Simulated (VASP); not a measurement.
# Zn3CdS4 (P-4m2) in VASP: density of states with PBE

Aim: the density of states of Zn3CdS4 with PBE.

All numbers are computed with VASP 6.6.1; they aren't measurements. Logs are shortened: lines on timing, memory, paths and dates and some standing lists are left out, and cuts for length are marked.

## 1. The cell of the first run

Symmetry: P-4m2, No. 115, tetragonal system. Conventional cell: a = 3.921 Å, b = 3.921 Å, c = 11.196 Å, α = 90.00°, β = 90.00°, γ = 90.00°. Within 3.1 Å of Zn (site symmetry 2mm) lie 4 S at 2.36 to 2.37 Å. Within 3.1 Å of Zn (site symmetry -4m2) lie 4 S at 2.37 Å. Cd (site symmetry -4m2) has 4 S at 2.54 Å within 3.4 Å. Within 3.1 Å of S (site symmetry 2mm) lie 4 Zn at 2.37 Å. S (site symmetry 2mm) has 2 Zn at 2.36 Å and 2 Cd at 2.54 Å within 3.1 Å.

## 2. Density of states, PBE

POSCAR reads:

```
Zn3CdS4
1.0
    3.9214261921      0.0000000000      0.0000000000
    0.0000000000      3.9214261921      0.0000000000
    0.0000000000      0.0000000000     11.1959745915
Zn Cd S
3 1 4
Direct
    0.0000000000      0.0000000000      0.7378095458
    0.5000000000      0.5000000000      0.5000000000
    0.0000000000      0.0000000000      0.2621904542
    0.5000000000      0.5000000000      0.0000000000
    0.5000000000      0.0000000000      0.6188485761
    0.0000000000      0.5000000000      0.3811514239
    0.5000000000      0.0000000000      0.1441492471
    0.0000000000      0.5000000000      0.8558507529
```

INCAR.step1 reads:

```
SYSTEM = Zn3CdS4
PREC = Accurate
ENCUT = 400
EDIFF = 1E-6
ISMEAR = 0
SIGMA = 0.02
LREAL = .FALSE.
LASPH = .TRUE.
NELM = 120
ALGO = Normal
ISIF = 2
LWAVE = .FALSE.
LCHARG = .TRUE.
GGA = PE
NBANDS = 46
GGA_COMPAT = .FALSE.
NEDOS = 2001
LORBIT = 11
```

KPOINTS.step1 reads:

```
regular mesh
0
G
  8 8 4
  0 0 0
```

INCAR.step2 reads:

```
SYSTEM = Zn3CdS4
PREC = Accurate
ENCUT = 400
EDIFF = 1E-6
ISMEAR = -5
SIGMA = 0.02
LREAL = .FALSE.
LASPH = .TRUE.
NELM = 120
ALGO = Normal
ISIF = 2
LWAVE = .FALSE.
LCHARG = .FALSE.
GGA = PE
LORBIT = 10
NBANDS = 46
NEDOS = 2001
ICHARG = 11
GGA_COMPAT = .FALSE.
```

KPOINTS.step2 reads:

```
regular mesh
0
G
  12 12 6
  0 0 0
```

Potentials or basis: VASP PAW PBE potentials, release 64 (Zn, Cd, S).

Command:

```
> cat potpaw_PBE.64/Zn/POTCAR potpaw_PBE.64/Cd/POTCAR potpaw_PBE.64/S/POTCAR > POTCAR
> cp INCAR.step1 INCAR
> cp KPOINTS.step1 KPOINTS
> mpirun -np 1 vasp_std > vasp.out
> cp INCAR.step2 INCAR
> cp KPOINTS.step2 KPOINTS
> mpirun -np 1 vasp_std > vasp.out
```

OUTCAR:

```text
SYSTEM = Zn3CdS4
   PREC = Accurate
   ENCUT = 400
   EDIFF = 1E-6
   ISMEAR = -5
   LREAL = .FALSE.
   LASPH = .TRUE.
   NELM = 120
   ISIF = 2
   GGA = PE
   LORBIT = 10
   ICHARG = 11

 ion  position               nearest neighbor table
   1  0.000  0.000  0.738-   8 2.36   8 2.36   5 2.37   5 2.37
   2  0.500  0.500  0.500-   5 2.37   6 2.37   5 2.37   6 2.37
   3  0.000  0.000  0.262-   7 2.36   7 2.36   6 2.37   6 2.37
   4  0.500  0.500  0.000-   7 2.54   8 2.54   7 2.54   8 2.54
   5  0.500  0.000  0.619-   2 2.37   2 2.37   1 2.37   1 2.37
   6  0.000  0.500  0.381-   2 2.37   2 2.37   3 2.37   3 2.37
   7  0.500  0.000  0.144-   3 2.36   3 2.36   4 2.54   4 2.54
   8  0.000  0.500  0.856-   1 2.36   1 2.36   4 2.54   4 2.54

  LATTYP: Found a simple tetragonal cell.
 ALAT       =     3.9214261921
 C/A-ratio  =     2.8550772201

  Lattice vectors:

 A1 = (   3.9214261921,   0.0000000000,   0.0000000000)
 A2 = (   0.0000000000,   3.9214261921,   0.0000000000)
 A3 = (   0.0000000000,   0.0000000000,  11.1959745915)

Analysis of symmetry for initial positions (statically):
=====================================================================
 Subroutine PRICEL returns:
 Original cell was already a primitive cell.

 Routine SETGRP: Setting up the symmetry group for a
 simple tetragonal supercell.

 Subroutine GETGRP returns: Found  8 space group operations
 (whereof  8 operations were pure point group operations)
 out of a pool of 16 trial point group operations.

The static configuration has the point symmetry D_2d.

Analysis of symmetry for dynamics (positions and initial velocities):
=====================================================================
 Subroutine PRICEL returns:
 Original cell was already a primitive cell.

 Routine SETGRP: Setting up the symmetry group for a
 simple tetragonal supercell.

 Subroutine GETGRP returns: Found  8 space group operations
 (whereof  8 operations were pure point group operations)
 out of a pool of 16 trial point group operations.

The dynamic configuration has the point symmetry D_2d.

 Subroutine INISYM returns: Found  8 space group operations
 (whereof  8 operations are pure point group operations),
 and found     1 'primitive' translations

----------------------------------------------------------------------------------------
[... 117 lines left out ...]
   PSTRESS=    0.0 pullay stress
   NELECT =      72.0000    total number of electrons
   NUPDOWN=      -1.0000    fix difference up-down
   EMIN   =  10.00;   EMAX   =-10.00  energy-range for DOS
   EFERMI =   0.00;   METHOD = LEGACY
   ISMEAR =    -5;   SIGMA  =   0.02  broadening in eV -4-tet -1-fermi 0-gaus
   EFERMI_NEDOS =   21; number of points for ismear=-14 and -15
   IALGO  =     38    algorithm
   IMIX   =      4    mixing-type and parameters
     AMIX     =   0.40;   BMIX     =  1.00
     AMIX_MAG =   1.60;   BMIX_MAG =  1.00
  volume/ion in A,a.u.               =      21.52       145.23
  Fermi-wavevector in a.u.,A,eV,Ry     =   1.224247  2.313491 20.392145  1.498780
  Thomas-Fermi vector in A             =   2.359328
   LORBIT       =     10    0 simple, 1 ext, 2 COOP (PROOUT), +10 PAW based schemes
   GGA     = PE    functional components
   LHFCALC =     F    Hartree Fock is set to
   AEXX    =    0.0000 exact exchange contribution
   IVDW    =     0    specifies the selected vdW correction
   LEPSILON=     F    determine dielectric tensor
   LRPA    =     F    only Hartree local field effects (RPA)
 non-spin polarized calculation
 Fermi weights with tetrahedron method with Bloechl corrections
  energy-cutoff  :      400.00
  volume of cell :      172.17
 maximum number of plane-waves:      3159
 NGX is ok and might be reduce to    28

 number of electron      72.0000011 magnetization

 Free energy of the ion-electron system (eV)
  ---------------------------------------------------
  ext. energy  EPLUGINS =         0.00000000
  ---------------------------------------------------
  free energy    TOTEN  =       -26.60123298 eV

  energy without entropy =      -26.60123298  energy(sigma->0) =      -26.60123298

 E-fermi :   1.6885     XC(G=0):  -9.3837

 val. band max:        1.6799160211   @ k =   0.0000   0.0000   0.0000
 cond. band min:       3.3171300904   @ k =   0.0000   0.0000   0.0000
 fundamental gap:      1.6372140693
 Fermi energy:         1.6884857383

 k-point     1 :       0.0000    0.0000    0.0000
  band No.  band energies     occupation
      1     -11.1322      2.00000
      2     -10.7118      2.00000
      3     -10.5132      2.00000
      4     -10.0778      2.00000
      5      -5.9166      2.00000
      6      -5.9136      2.00000
[... 1165 lines left out ...]
     45       8.7401      0.00000
     46       9.0265      0.00000

 [... further k-points ...]
[... 5 lines left out ...]
  --------------------------------------------------------------------------------------
  -------------------------------------------------------------------------------------
  Total       -0.1126418     -0.1126418      0.0010098      0.0000000      0.0000000      0.0000000
  in kB       -1.0482382     -1.0482382      0.0093973      0.0000000      0.0000000      0.0000000
  external PRESSURE =      -0.6956931 kB  Pullay stress =       0.0000000 kB

 VOLUME and BASIS-vectors are now :
 -----------------------------------------------------------------------------
  energy-cutoff  :      400.00
  volume of cell :      172.17
      direct lattice vectors                 reciprocal lattice vectors
     3.921426192  0.000000000  0.000000000     0.255009262  0.000000000  0.000000000
     0.000000000  3.921426192  0.000000000     0.000000000  0.255009262  0.000000000
     0.000000000  0.000000000 11.195974592     0.000000000  0.000000000  0.089317816

 POSITION                                       TOTAL-FORCE (eV/Angst)
 -----------------------------------------------------------------------------------
      0.00000      0.00000      8.26050         0.000000     -0.000000     -0.005116
      1.96071      1.96071      5.59799        -0.000000      0.000000      0.000000
      0.00000      0.00000      2.93548         0.000000     -0.000000      0.005116
      1.96071      1.96071      0.00000         0.000000     -0.000000      0.000000
      1.96071      0.00000      6.92861         0.000000     -0.000000      0.002168
      0.00000      1.96071      4.26736         0.000000     -0.000000     -0.002168
      1.96071      0.00000      1.61389         0.000000     -0.000000      0.025820
      0.00000      1.96071      9.58208         0.000000     -0.000000     -0.025820
 -----------------------------------------------------------------------------------
    total drift:                                0.000000      0.000000      0.000000

  FREE ENERGIE OF THE ION-ELECTRON SYSTEM (eV)
  ---------------------------------------------------
  free  energy   TOTEN  =       -26.6012329834 eV

  energy  without entropy=      -26.6012329834  energy(sigma->0) =      -26.60123298

 total charge

# of ion       s       p       d       tot
------------------------------------------
    1        0.509   0.444   9.796  10.750
    2        0.510   0.445   9.795  10.750
    3        0.509   0.444   9.796  10.750
    4        0.427   0.321   9.559  10.308
    5        1.317   2.416   0.000   3.733
    6        1.317   2.416   0.000   3.733
    7        1.320   2.409   0.000   3.729
    8        1.320   2.409   0.000   3.729
--------------------------------------------------
tot          7.231  11.304  38.946  57.481
```

It took 7.6 min on 1 thread of Intel Xeon Platinum 8488C (Sapphire Rapids), shared host; peak memory 0.59 GiB.

What came out:

| Property | Result |
| --- | --- |
| Valence electrons inside the program's atomic spheres | Zn 10.75; Cd 10.31; S 3.73 |

Levels at points of the mesh, in eV from the valence-band top:
```
           k point  band 34  band 35  band 36  band 37  band 38  band 39
(0.00, 0.00, 0.00)    -0.09     0.00     0.00     1.64     3.48     3.95
(0.50, 0.00, 0.00)    -0.84    -0.80    -0.50     3.07     3.09     4.46
(0.50, 0.50, 0.00)    -2.04    -2.04    -1.98     3.47     3.47     3.92
(0.00, 0.00, 0.50)    -0.47    -0.27    -0.27     2.67     2.92     3.66
(0.50, 0.00, 0.50)    -0.96    -0.94    -0.50     3.71     3.73     3.79
(0.50, 0.50, 0.50)    -2.21    -2.21    -2.19     4.19     4.19     4.36
```
